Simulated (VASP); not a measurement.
# Band-edge properties of AsP (Fm-3m)

Wanted: where the band edges of AsP lie, how heavy the carriers are and how strain moves the gap. The cell is generated by rule, not measured, and may not be a known phase.

Calculated with VASP 6.6.1; PBE; plane waves and PAW (As, P), in the first sound run; inputs show where later runs differ.

The structure was built from a prototype and need not be the compound's stable phase.

### 1. Set-up

It takes space group Fm-3m (No. 225, cubic). Conventional cell: a = 5.300 Å, b = 5.300 Å, c = 5.300 Å, α = 90.00°, β = 90.00°, γ = 90.00°. As has 6 P at 2.65 Å nearest. Nearest to P lie 6 As at 2.65 Å. Farther neighbours are not listed.

### 2. Relaxation of the atoms

The cell is kept as given; the atoms are relaxed first, so that no residual force shifts the band edges.

INCAR reads:

```
SYSTEM = AsP
PREC = Accurate
ENCUT = 400
EDIFF = 1E-06
NELM = 100
ISMEAR = 0
SIGMA = 0.02
LREAL = .FALSE.
ALGO = Normal
GGA = PE
NBANDS = 11
LORBIT = 11
LWAVE = .FALSE.
LCHARG = .FALSE.
KPAR = 4
IBRION = 2
NSW = 40
ISIF = 2
EDIFFG = -0.005
```

POSCAR reads:

```
AsP
1.0
    0.0000000000      2.6500000000      2.6500000000
    2.6500000000      0.0000000000      2.6500000000
    2.6500000000      2.6500000000      0.0000000000
As P
1 1
Direct
    0.0000000000      0.0000000000      0.0000000000
    0.5000000000      0.5000000000      0.5000000000
```

KPOINTS reads:

```
Automatic mesh
0
Gamma
10 10 10
0 0 0
```

PAW data sets: As and P (PBE family, release 64).

Launch:

```sh
> mpirun -np 4 vasp_std
```

Log:

```text
[banner, memory and clock lines left out]
running    4 mpi-ranks, on    1 nodes
 distrk:  each k-point on    1 cores,    4 groups
 distr:  one band on    1 cores,    1 groups

 POSCAR found type information on POSCAR AsP
 POSCAR found :  2 types and       2 ions
 LDA part: xc-table for (Slater+PW92), standard interpolation
 POSCAR, INCAR and KPOINTS ok, starting setup
 FFT: planning ... GRIDC
 FFT: planning ... GRID_SOFT
 FFT: planning ... GRID
 WAVECAR not read
 entering main loop
       N       E                     dE             d eps       ncg     rms          rms(c)
DAV:   1     0.135191861292E+02    0.13519E+02   -0.37221E+03  1034   0.625E+02
DAV:   2    -0.891232334648E+01   -0.22432E+02   -0.21721E+02  1406   0.102E+02
DAV:   3    -0.970850585218E+01   -0.79618E+00   -0.78816E+00  1282   0.170E+01
DAV:   4    -0.971306726370E+01   -0.45614E-02   -0.45598E-02  1243   0.159E+00
DAV:   5    -0.971309819186E+01   -0.30928E-04   -0.30928E-04  1285   0.121E-01    0.392E+00
DAV:   6    -0.968839857071E+01    0.24700E-01   -0.16987E-01  1154   0.152E+00    0.236E+00
DAV:   7    -0.969217540028E+01   -0.37768E-02   -0.10536E-02  1220   0.702E-01    0.107E+00
DAV:   8    -0.969370413531E+01   -0.15287E-02   -0.16675E-03  1136   0.290E-01    0.111E-01
DAV:   9    -0.969373532800E+01   -0.31193E-04   -0.28954E-04  1246   0.752E-02    0.503E-02
DAV:  10    -0.969376868667E+01   -0.33359E-04   -0.60035E-05  1139   0.547E-02    0.146E-02
DAV:  11    -0.969376806835E+01    0.61832E-06   -0.34362E-06  1162   0.798E-03
   1 F= -.96937681E+01 E0= -.96936089E+01  d E =-.969377E+01
 curvature:   0.00 expect dE= 0.000E+00 dE for cont linesearch  0.000E+00
 trial: gam= 0.00000 g(F)=  0.169E-60 g(S)=  0.000E+00 ort = 0.000E+00 (trialstep = 0.100E+01)
 search vector abs. value=  0.100E-09
 reached required accuracy - stopping structural energy minimisation
```

The job ended after 14 s (4 MPI ranks of AMD EPYC 7R43, shared host; peak memory 0.43 GiB).

The logs omit lines about the potential files and the build; timing stands in the text.

From OUTCAR (step 2):

```text
ion  position               nearest neighbor table
   1  0.000  0.000  0.000-   2 2.65   2 2.65   2 2.65   2 2.65   2 2.65   2 2.65
   2  0.500  0.500  0.500-   1 2.65   1 2.65   1 2.65   1 2.65   1 2.65   1 2.65

  LATTYP: Found a face centered cubic cell.
 ALAT       =     5.3000000000

 Subroutine GETGRP returns: Found 48 space group operations
 (whereof 48 operations were pure point group operations)

The static configuration has the point symmetry O_h .

 Found     47 irreducible k-points:

   k-points           NKPTS =     47   k-points in BZ     NKDIM =     47   number of bands    NBANDS=     11

   dimension x,y,z NGX =    24 NGY =   24 NGZ =   24
   dimension x,y,z NGXF=    48 NGYF=   48 NGZF=   48

   ENCUT  =  400.0 eV  29.40 Ry    5.42 a.u.   6.11  6.11  6.11*2*pi/ulx,y,z

   NELECT =      10.0000    total number of electrons

 k-points in reciprocal lattice and weights: Automatic mesh
   0.00000000  0.00000000  0.00000000       0.001
   0.10000000  0.00000000  0.00000000       0.008
   0.20000000  0.00000000  0.00000000       0.008
   0.30000000  0.00000000  0.00000000       0.008
   0.40000000  0.00000000  0.00000000       0.008
   0.50000000  0.00000000  0.00000000       0.004
   0.10000000  0.10000000  0.00000000       0.006
   0.20000000  0.10000000  0.00000000       0.024
   0.30000000  0.10000000  0.00000000       0.024
[...]
-0.30000000  0.40000000  0.20000000       0.024
  -0.30000000  0.50000000  0.20000000       0.012

 average (electrostatic) potential at core
       1 -48.7819       2 -82.6455

 E-fermi :   6.5516

 k-point     1 :       0.0000    0.0000    0.0000
  band No.  band energies     occupation
      1      -8.3403      2.00000
      2       2.3319      2.00000
      3       4.6502      2.00000
      4       4.6502      2.00000
      5       4.6502      2.00000
      6      10.7081      0.00000
      7      10.7081      0.00000
      8      10.7081      0.00000
      9      12.1383      0.00000
     10      12.1383      0.00000
    ...

 k-point     2 :       0.1000    0.0000    0.0000
  band No.  band energies     occupation
      1      -8.1980      2.00000
      2       1.4749      2.00000
      3       4.6563      2.00000
      4       4.6563      2.00000
      5       5.1861      2.00000
      6       9.9568      0.00000
      7       9.9568      0.00000
      8      10.3194      0.00000
      9      12.2203      0.00000
     10      12.4336      0.00000
    ...

 k-point     3 :       0.2000    0.0000    0.0000
  band No.  band energies     occupation
      1      -7.7731      2.00000
      2      -0.1091      2.00000
      3       4.7037      2.00000
      4       4.7037      2.00000
      5       5.8675      2.00000
      6       8.6706      0.00000
      7       8.6706      0.00000
      8       9.4748      0.00000
      9      12.7201      0.00000
     10      13.2789      0.00000
    ...

  Total       -1.0729995     -1.0729995     -1.0729995      0.0000000      0.0000000     -0.0000000
  in kB      -46.1894180    -46.1894180    -46.1894180      0.0000000      0.0000000     -0.0000000
  external PRESSURE =     -46.1894180 kB  Pullay stress =       0.0000000 kB

  energy-cutoff  :      400.00
  volume of cell :       37.22
      direct lattice vectors                 reciprocal lattice vectors
     0.000000000  2.650000000  2.650000000    -0.188679245  0.188679245  0.188679245
     2.650000000  0.000000000  2.650000000     0.188679245 -0.188679245  0.188679245
     2.650000000  2.650000000  0.000000000     0.188679245  0.188679245 -0.188679245

 POSITION                                       TOTAL-FORCE (eV/Angst)
 -----------------------------------------------------------------------------------
      0.00000      0.00000      0.00000        -0.000000     -0.000000     -0.000000
      2.65000      2.65000      2.65000         0.000000      0.000000      0.000000
 -----------------------------------------------------------------------------------
    total drift:                                0.000000     -0.000000     -0.000000

  FREE ENERGIE OF THE ION-ELECTRON SYSTEM (eV)
  ---------------------------------------------------
  free  energy   TOTEN  =        -9.6937680684 eV

  energy  without entropy=       -9.6934497551  energy(sigma->0) =       -9.69360891

 reached required accuracy - stopping structural energy minimisation

 total charge
# of ion       s       p       d       tot
------------------------------------------
    1        1.298   1.273   0.063   2.634
    2        1.099   1.277   0.000   2.376
--------------------------------------------------
tot          2.397   2.550   0.063   5.010

[... 3 further parts left out ...]
```

CONTCAR:

```
AsP
   1.00000000000000
     0.0000000000000000    2.6499999999999999    2.6499999999999999
     2.6499999999999999    0.0000000000000000    2.6499999999999999
     2.6499999999999999    2.6499999999999999    0.0000000000000000
  As              P
     1     1
Direct
     0.0000000000000000    0.0000000000000000    0.0000000000000000
     0.5000000000000000    0.5000000000000000    0.5000000000000000
```

The run keeps the 48 symmetry operations of its start, so it cannot find a distortion of lower symmetry.

The forces vanish from the start, and no atom moves.

Numbers from this step:

| Property | Result |
| --- | --- |
| SCF cycles | 11 |
| electrons | 10 |
| bands | 11 |
| irreducible k-points | 47 |
| symmetry operations | 48 |
| free energy (TOTEN) | -9.694 eV |
| energy at zero smearing | -9.694 eV |
| Fermi energy | 6.552 eV |
| pressure | -4.619 GPa |
| metallic | yes |

### 3. Bands on a dense mesh

A dense even mesh and a path are solved together, since either alone can miss a band edge.

Changes to INCAR since step 2:

```diff
@@ -10,3 +10,3 @@
 GGA = PE
-NBANDS = 11
+NBANDS = 17
 LORBIT = 11
@@ -15,5 +15,2 @@
 KPAR = 4
-IBRION = 2
-NSW = 40
 ISIF = 2
-EDIFFG = -0.005
```

POSCAR is that of step 2.

KPOINTS reads:

```
Automatic mesh
0
Gamma
14 14 14
0 0 0
```

KPOINTS_OPT reads:

```
Line mode
24
Line-mode
Reciprocal
  0.00000000   0.00000000   0.00000000 GAMMA
  0.50000000   0.00000000   0.50000000 X

  0.50000000   0.00000000   0.50000000 X
  0.50000000   0.25000000   0.75000000 W

  0.50000000   0.25000000   0.75000000 W
  0.37500000   0.37500000   0.75000000 K

  0.37500000   0.37500000   0.75000000 K
  0.00000000   0.00000000   0.00000000 GAMMA

  0.00000000   0.00000000   0.00000000 GAMMA
  0.50000000   0.50000000   0.50000000 L

  0.50000000   0.50000000   0.50000000 L
  0.62500000   0.25000000   0.62500000 U

  0.62500000   0.25000000   0.62500000 U
  0.50000000   0.25000000   0.75000000 W

  0.50000000   0.25000000   0.75000000 W
  0.50000000   0.50000000   0.50000000 L

  0.50000000   0.50000000   0.50000000 L
  0.37500000   0.37500000   0.75000000 K

  0.62500000   0.25000000   0.62500000 U
  0.50000000   0.00000000   0.50000000 X
```

Launch:

```sh
> mpirun -np 4 vasp_std
```

Log:

```text
[... set-up lines as in an earlier step ...]
 entering main loop
       N       E                     dE             d eps       ncg     rms          rms(c)
DAV:   1     0.146117977783E+02    0.14612E+02   -0.35124E+03  3544   0.408E+02
DAV:   2    -0.895754089915E+01   -0.23569E+02   -0.22613E+02  4838   0.855E+01
DAV:   3    -0.971224987295E+01   -0.75471E+00   -0.75136E+00  4185   0.122E+01
DAV:   4    -0.971486484961E+01   -0.26150E-02   -0.26147E-02  4617   0.896E-01
DAV:   5    -0.971487426932E+01   -0.94197E-05   -0.94193E-05  4256   0.553E-02    0.399E+00
DAV:   6    -0.968314971230E+01    0.31725E-01   -0.18315E-01  4114   0.107E+00    0.239E+00
DAV:   7    -0.968671213840E+01   -0.35624E-02   -0.86933E-03  4070   0.454E-01    0.108E+00
DAV:   8    -0.968817537414E+01   -0.14632E-02   -0.12724E-03  3877   0.179E-01    0.103E-01
DAV:   9    -0.968822889390E+01   -0.53520E-04   -0.19381E-04  4564   0.447E-02    0.376E-02
DAV:  10    -0.968824940239E+01   -0.20508E-04   -0.55131E-05  3791   0.324E-02    0.110E-02
DAV:  11    -0.968824962493E+01   -0.22254E-06   -0.17315E-06  4496   0.625E-03
   1 F= -.96882496E+01 E0= -.96881478E+01  d E =-.203716E-03
 Start KPOINTS_OPT (optional k-point list driver)
k-point batch [1-104\240]
       N       E                     dE             ncg
DAV:   1     0.297413229276E+04   -0.22375E+05     3536
DAV:   2     0.435682901489E+03   -0.25384E+04     4689
DAV:   3     0.356043854519E+03   -0.79639E+02     4303
DAV:   4     0.355766955400E+03   -0.27690E+00     4639
DAV:   5     0.355765954950E+03   -0.10004E-02     4502
DAV:   6     0.355765949546E+03   -0.54040E-05     4580
DAV:   7     0.355765949463E+03   -0.83334E-07     3651
[...]
k-point batch [209-240\240]
       N       E                     dE             ncg
DAV:   1     0.246223755387E+05   -0.10046E+05     1088
DAV:   2     0.238731124887E+05   -0.74926E+03     1461
DAV:   3     0.238534785016E+05   -0.19634E+02     1461
DAV:   4     0.238534103077E+05   -0.68194E-01     1344
DAV:   5     0.238534100400E+05   -0.26772E-03     1478
DAV:   6     0.238534100384E+05   -0.15862E-05     1342
DAV:   7     0.238534100383E+05   -0.16782E-07     1198
```

The job ended after 55 s (4 MPI ranks; peak memory 0.63 GiB).

OUTCAR, selected parts (step 3):

```text
The static configuration has the point symmetry O_h .

 Found    104 irreducible k-points:

   k-points           NKPTS =    104   k-points in BZ     NKDIM =    104   number of bands    NBANDS=     17

   NELECT =      10.0000    total number of electrons

 E-fermi :   6.5230

 k-point     1 :       0.0000    0.0000    0.0000
  band No.  band energies     occupation
      1      -8.3413      2.00000
      2       2.3353      2.00000
      3       4.6541      2.00000
      4       4.6541      2.00000
      5       4.6541      2.00000
      6      10.7077      0.00000
      7      10.7077      0.00000
      8      10.7077      0.00000
      9      12.1391      0.00000
     10      12.1391      0.00000
    ...

 k-point     2 :       0.0714    0.0000    0.0000
  band No.  band energies     occupation
      1      -8.2687      2.00000
      2       1.8514      2.00000
      3       4.6564      2.00000
      4       4.6564      2.00000
      5       4.9730      2.00000
      6      10.2816      0.00000
      7      10.2816      0.00000
      8      10.4997      0.00000
      9      12.1721      0.00000
     10      12.2911      0.00000
    ...

  Total       -0.9665100     -0.9665100     -0.9665100      0.0000000      0.0000000     -0.0000000
  in kB      -41.6053610    -41.6053610    -41.6053610      0.0000000      0.0000000     -0.0000000
  external PRESSURE =     -41.6053610 kB  Pullay stress =       0.0000000 kB

 POSITION                                       TOTAL-FORCE (eV/Angst)
 -----------------------------------------------------------------------------------
      0.00000      0.00000      0.00000         0.000000      0.000000     -0.000000
      2.65000      2.65000      2.65000        -0.000000     -0.000000      0.000000
 -----------------------------------------------------------------------------------
    total drift:                                0.000000     -0.000000     -0.000000

  FREE ENERGIE OF THE ION-ELECTRON SYSTEM (eV)
  ---------------------------------------------------
  free  energy   TOTEN  =        -9.6882496249 eV

  energy  without entropy=       -9.6880459091  energy(sigma->0) =       -9.68814777

 total charge
# of ion       s       p       d       tot
------------------------------------------
    1        1.306   1.260   0.064   2.630
    2        1.098   1.285   0.000   2.382
--------------------------------------------------
tot          2.403   2.545   0.064   5.012

[... 6 parts as in an earlier step ...]

[... 6 further parts left out ...]
```

Numbers from this step:

```
bands                   : 17
irreducible k-points    : 104
free energy (TOTEN)     : -9.688 eV
energy at zero smearing : -9.688 eV
Fermi energy            : 6.523 eV
pressure                : -4.161 GPa
```

Electronic bands along the path, in eV, zero at the Fermi level; # counts the bands kept:

| point | #1 | #2 | #3 | #4 | #5 | #6 | #7 | #8 |
| --- | --- | --- | --- | --- | --- | --- | --- | --- |
| Γ | -4.19 | -1.87 | -1.87 | -1.87 | 4.18 | 4.18 | 4.18 | 5.62 |
| 0.52 of the way | -6.98 | -3.41 | -3.41 | -2.76 | 3.33 | 3.37 | 5.12 | 5.12 |
| X | -8.06 | -7.03 | -4.31 | -4.31 | 2.31 | 6.37 | 6.37 | 8.36 |
| 0.52 of the way | -9.07 | -6.73 | -4.97 | -2.65 | 3.63 | 3.70 | 6.63 | 7.88 |
| W | -10.06 | -5.98 | -5.98 | 0.12 | 0.48 | 6.31 | 6.31 | 7.36 |
| 0.48 of the way | -9.93 | -6.34 | -5.10 | -1.43 | 2.02 | 5.14 | 6.29 | 7.30 |
| K | -9.88 | -6.48 | -3.67 | -3.13 | 3.62 | 4.48 | 5.02 | 7.48 |
| 0.52 of the way | -7.77 | -3.81 | -0.61 | -0.13 | 0.46 | 0.89 | 5.01 | 6.19 |
| Γ | -4.19 | -1.87 | -1.87 | -1.87 | 4.18 | 4.18 | 4.18 | 5.62 |
| 0.48 of the way | -7.29 | -1.77 | -1.77 | -0.46 | 1.66 | 1.66 | 2.59 | 6.56 |
| L | -11.12 | -0.91 | -0.91 | -0.71 | -0.71 | 0.55 | 0.70 | 10.86 |
| 0.48 of the way | -10.81 | -4.20 | -2.56 | -1.84 | 1.40 | 2.57 | 4.14 | 7.82 |
| U | -9.88 | -6.48 | -3.67 | -3.13 | 3.62 | 4.48 | 5.02 | 7.48 |
| 0.48 of the way | -9.92 | -6.37 | -4.98 | -1.59 | 2.19 | 5.07 | 6.15 | 7.33 |
| W | -10.06 | -5.98 | -5.98 | 0.12 | 0.48 | 6.31 | 6.31 | 7.36 |
| 0.48 of the way | -10.65 | -4.39 | -4.35 | -0.18 | 0.08 | 4.48 | 4.63 | 7.71 |
| L | -11.12 | -0.91 | -0.91 | -0.71 | -0.71 | 0.55 | 0.70 | 10.86 |
| 0.48 of the way | -10.81 | -4.20 | -2.56 | -1.84 | 1.40 | 2.57 | 4.14 | 7.82 |
| K | -9.88 | -6.48 | -3.67 | -3.13 | 3.62 | 4.48 | 5.02 | 7.48 |
| jump to U | -9.88 | -6.48 | -3.67 | -3.13 | 3.62 | 4.48 | 5.02 | 7.48 |
| 0.48 of the way | -8.71 | -6.88 | -4.14 | -3.89 | 3.02 | 5.26 | 5.84 | 8.09 |
| X | -8.06 | -7.03 | -4.31 | -4.31 | 2.31 | 6.37 | 6.37 | 8.36 |

Of the projections kept (As, P), the largest for each band there; the rest of the weight can lie on other orbitals:

| point | #1 | #2 | #3 | #4 | #5 | #6 | #7 | #8 |
| --- | --- | --- | --- | --- | --- | --- | --- | --- |
| Γ | As 0.50 | P 0.52 | P 0.52 | P 0.52 | As 0.58 | As 0.58 | As 0.58 | As 1.00 |
| X | P 0.56 | As 0.54 | As 0.51 | As 0.51 | As 1.00 | As 0.53 | As 0.53 | P 0.54 |
| W | P 0.93 | As 0.53 | As 0.53 | P 0.80 | As 0.85 | P 0.71 | P 0.71 | As 0.64 |
| K | P 0.70 | As 0.53 | As 0.52 | As 0.51 | As 0.56 | P 0.68 | As 0.82 | P 0.57 |
| Γ | As 0.50 | P 0.52 | P 0.52 | P 0.52 | As 0.58 | As 0.58 | As 0.58 | As 1.00 |
| L | P 0.86 | P 0.92 | P 0.92 | As 1.00 | As 1.00 | P 0.52 | As 0.54 | P 0.70 |

The electronic bands as a text plot (rows in eV, shown from -8.0 to 5.6 only):

```
    5.3 |**  **      * ***   *  ***          *   *  *        ***
    4.8 |  **      *    *     **               **          *
    4.2 |****       *    *      ****        * *      *       **
    3.6 |    *            *      * **        * *            *
    3.1 |    **    *    **      *   **        *       *   ** * *
    2.5 | *    **** *     **    *     *    **   *           *   *
    1.9 |   *          *    *  *     * *   * *            **
    1.4 |            *     * * *      * *   *    *     * *
    0.8 |  *          *     * *        * ***            * *
    0.2 |  *                 **         **        ****   *
   -0.3 |            **      * *      **  *         ****
   -0.9 | * *               *** *   **   **      *      **
   -1.5 |              *   **  *** *  *** **             **
   -2.0 |**         *      *     *****     **   *      * ***
   -2.6 |  * *          * *    **           ***            **
   -3.2 |   **     *     **                * ***      *   * ***
   -3.7 |     *          *    *                *             ***
   -4.3 |*    *****     *    *   **         *        *         **
   -4.9 | *        *   *    *      *            *   *      *
   -5.4 |      *    **     *    *   *        *   *          *
   -6.0 |  *         **   *    *              *  ***
   -6.6 |   *   *  **  ***           *         **            **
   -7.1 |    *   **           *                                **
   -7.7 |     ***                     *
         Γ       X    W  K        Γ      L     U  W     L   K|U X
```

At -4.2 GPa the cell is away from the equilibrium volume of this level: left free, it would shrink.

[end of part 1 of 3]

[Lines on the potential files, build, host, timing and source positions are cut from VASP's logs without a mark.]

[Logs are printed without paths, hosts, clocks, repeated set-up lines and the standing remarks that a program may print on its own settings, such as how far it seeks lower states.]

[Hosts, paths, dates, database ids (printed as entryN), source tags and the programs' standing remarks are cut or masked in the printed files.]

[In band tables of VASP the shares of atoms and orbitals are scaled to a sum of 1 inside the atoms' spheres.]
